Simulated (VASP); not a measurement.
Wanted: the native input for a VASP 6.6.1 run.

* Task: single point
* Functional: PBE
* Potentials or basis: VASP PAW PBE potentials, release 64 (Ho, N)
* Cutoff: 520 eV
* k mesh: 12 × 12 × 12
* Occupations: fermi-dirac, width 0.05 eV
* Spin: collinear spin, typed start
* Starting moments: [4.0, 0.0] μB
* Dipole correction: no
* Further INCAR settings: ALGO = Normal; EDIFF = 1e-06; NBANDS = 24

The structure of HoN lies in POSCAR:

```
HoN
1.0
    0.0000000000      2.4374413052      2.4374413052
    2.4374413052      0.0000000000      2.4374413052
    2.4374413052      2.4374413052      0.0000000000
Ho N
1 1
Direct
    0.0000000000      0.0000000000      0.0000000000
    0.5000000000      0.5000000000      0.5000000000
```

The cell comes from a database or a generator and needn't be the stable form of this composition.

These files were run (other wordings do the same):

INCAR

```
SYSTEM = HoN
  PREC = Accurate
  ENCUT = 520
  EDIFF = 1E-6
  ISMEAR = -1
  SIGMA = 0.05
  LREAL = .FALSE.
  LASPH = .TRUE.
  NELM = 150
  ALGO = Normal
  ISIF = 2
  LWAVE = .FALSE.
  LCHARG = .FALSE.
  ISPIN = 2
  MAGMOM = 4 0
  LORBIT = 11
  LMAXMIX = 6
  GGA = PE
  NBANDS = 24
```

KPOINTS

```
Automatic mesh
0
G
  12 12 12
  0 0 0
```

Potentials or basis: VASP PAW PBE potentials, release 64 (Ho, N).

Run with:

```sh
$ cat potpaw_PBE.64/Ho/POTCAR potpaw_PBE.64/N/POTCAR > POTCAR
$ mpirun -np 1 vasp_std > vasp.out
```

It gave:

The pressure is 0.5 GPa, the band gap on the k mesh is none (metal or under the smearing width) and the net moment is 3.99 μB per cell. The site moments are Ho +3.80; N +0.08 μB and the valence electrons inside the program's atomic spheres are Ho 18.50; N 3.65.

Caveat: the magnetic or orbital state may not be the lowest; spin-orbit coupling is left out, which moves the levels of the heavy elements; without U or exact exchange the f levels are misplaced, which can shift volumes.

Wall time 5.6 min on 1 thread of Intel(R) Xeon(R) Platinum 8259CL CPU @ 2.50GHz (Skylake/Cascade Lake), on a shared host, peak memory 0.25 GiB.
